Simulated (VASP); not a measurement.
Here is a VASP 6.6.1 calculation.

Contents of INCAR:

```
ALGO = Normal
EDIFF = 1E-6
ENCUT = 520
GGA = PE
ISIF = 2
ISMEAR = 0
ISPIN = 2
LASPH = T
LCHARG = T
LELF = T
LMAXMIX = 6
LORBIT = 11
LREAL = F
LVHAR = T
LWAVE = F
MAGMOM = 2 0
NBANDS = 20
NELM = 150
PREC = Accurate
SIGMA = 0.05
```

Contents of KPOINTS:

```
k-points
0
Gamma
  6 6 6
```

The input POSCAR:

```
PaS
1.0
    0.0000000000      3.1272486003      3.1272486003
    3.1272486003      0.0000000000      3.1272486003
    3.1272486003      3.1272486003      0.0000000000
Pa S
1 1
Direct
    0.0000000000      0.0000000000      0.0000000000
    0.2500000000      0.2500000000      0.2500000000
```

Potentials or basis: VASP PAW PBE potentials, release 64 (Pa, S).

The run is started by

```sh
$ cat potpaw_PBE.64/Pa/POTCAR potpaw_PBE.64/S/POTCAR > POTCAR
$ mpirun -np 1 vasp_std > vasp.out
```

(1) What does it give for the band gap on the k mesh?

(2) Predict the net moment.

(3) What does it give for the pressure?

## Answers

(1) none (metal or under the smearing width).

(2) 2.46 μB per cell.

(3) -3.5 GPa.

Caveat: spin-orbit coupling is left out, which moves the levels of the heavy elements.

Cost: the PBE single point behind this (2 atoms in its input) took 2.8 min of wall time on one MPI rank of Intel Xeon Platinum 8488C (Sapphire Rapids). The host was shared with other jobs.
